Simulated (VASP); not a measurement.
These are PBE GGA with D4 dispersion, VASP's PBE PAW potentials (set 64) (plane waves; VASP) values and carry that method's errors.

A VASP calculation is set up with these files.

### INCAR
```
! general
SYSTEM=Li
PREC  =Accurate
ENCUT =520
LREAL =.FALSE.   ! projection in real space or not
LASPH =.TRUE.   ! aspherical one-centre terms

! electronic loop
EDIFF =1E-7
NELM  =100   ! most electronic steps
ALGO  =Normal   ! blocked Davidson

! smearing
ISMEAR=1
SIGMA =0.1

! functional
GGA   =PE   ! PBE
IVDW  =13   ! D4

! ions
ISIF  =2

! output
LWAVE =.FALSE.
LCHARG=.FALSE.
```

**KPOINTS**
```
Automatic mesh
0
Gamma
15 15 15
0 0 0
```

File POSCAR:
```
Li
2.9292830
 -0.5773502188   0.5773502188   0.5773502188
  0.5773502188  -0.5773502188   0.5773502188
  0.5773502188   0.5773502188  -0.5773502188
Li
1
Cartesian
  0.0000000000   0.0000000000   0.0000000000
```

POTCAR, in this order: Li_sv (PBE.64 set). Program: vasp_std.

Q: What does the run give for the energy per atom (σ→0), dispersion energy, band gap (on the k-mesh)?

A: 
| Item | Value |
|---|---|
| energy per atom (σ→0) | -1.922 eV/atom |
| dispersion energy | -20 meV |
| band gap (on the k-mesh) | none (metal, semimetal or under 0.01 eV) |

**OSZICAR**
```
...
DAV:   6    -0.190172712896E+01    0.10221E-02   -0.33283E-04  1915   0.104E-01    0.112E-01
DAV:   7    -0.190131270426E+01    0.41442E-03   -0.78854E-04  1905   0.172E-01    0.294E-02
DAV:   8    -0.190131009476E+01    0.26095E-05   -0.12784E-05  1245   0.422E-02    0.163E-03
DAV:   9    -0.190130748233E+01    0.26124E-05   -0.71587E-07  1780   0.105E-02    0.473E-04
DAV:  10    -0.190130630450E+01    0.11778E-05   -0.33602E-08   645   0.214E-03    0.615E-04
DAV:  11    -0.190130646184E+01   -0.15733E-06   -0.70948E-09   630   0.124E-03    0.196E-05
DAV:  12    -0.190130646634E+01   -0.44982E-08   -0.11336E-09   615   0.515E-04
   1 F= -.19216676E+01 E0= -.19216383E+01  d E =-.879471E-04
```

The compound is Li in the bcc structure. This cell is one point of a volume scan, at 0.97 of the reference volume.
